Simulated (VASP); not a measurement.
Computed with PBEsol GGA, VASP's PBE PAW potentials (set 64) (plane waves; VASP).

VASP input:

### POSCAR
```
CrSb
3.1652430
  1.0000001499   0.0000000000   0.0000000000
  0.0000000000   1.0000001499   0.0000000000
  0.0000000000   0.0000000000   1.0000001499
Cr Sb
1 1
Cartesian
  0.0000000000   0.0000000000   0.0000000000
  0.5000000750   0.5000000750   0.5000000750
```

### KPOINTS
```
Regular mesh
0
gamma
 13 13 13
0 0 0
```

### INCAR
```
# general
SYSTEM  = CrSb
PREC    = Accurate
ENCUT   = 400   # plane-wave cut-off (eV)
LREAL   = .FALSE.   # projection in real space or not
LASPH   = .TRUE.

# electronic loop
EDIFF   = 1E-7   # SCF stop (eV)
NELM    = 100   # most electronic steps
ALGO    = Normal
LMAXMIX = 4   # l cut-off of mixed one-centre charges

# smearing
ISMEAR  = -5

# functional
GGA     = PS   # PBEsol

# ions
ISIF    = 2

# output
LWAVE   = .FALSE.
LCHARG  = .TRUE.
LORBIT  = 11   # lm-projected
NEDOS   = 601   # DOS grid
```

POTCAR, in this order: Cr_pv Sb (PBE.64 set). Program: vasp_std.

Unless said otherwise, spin-orbit coupling is left out, though it shifts the bands of the heavy elements here.

Question: Predict the energy per atom (σ→0), band gap (on the k-mesh).

Answer: 
```yaml
energy per atom (σ→0): -6.950 eV/atom
band gap (on the k-mesh): none (metal, semimetal or under 0.01 eV)
```

**OSZICAR**
```
...
DAV:  10    -0.138992266222E+02    0.76504E-03   -0.13591E-03  2432   0.443E-01    0.968E-02
DAV:  11    -0.138992070278E+02    0.19594E-04   -0.14387E-04  2484   0.136E-01    0.335E-02
DAV:  12    -0.138992078380E+02   -0.81025E-06   -0.84916E-06  2784   0.247E-02    0.753E-03
DAV:  13    -0.138992069235E+02    0.91450E-06   -0.22231E-07  2092   0.615E-03    0.122E-03
DAV:  14    -0.138992063700E+02    0.55351E-06   -0.37579E-08  1100   0.260E-03    0.388E-04
DAV:  15    -0.138992062319E+02    0.13808E-06   -0.13729E-08  1064   0.836E-04    0.100E-04
DAV:  16    -0.138992062335E+02   -0.16043E-08   -0.23264E-09  1048   0.452E-04
   1 F= -.13899206E+02 E0= -.13899206E+02  d E =0.000000E+00
```

The structure was generated: CrSb was put into the CsCl type type (Pm-3m), which need not be its known phase. It was relaxed first, which changed the volume by -33 %. The run is not spin-polarised, so no magnetic state was tried. The electron count is odd and the run is not spin-polarised, which forces a metal.
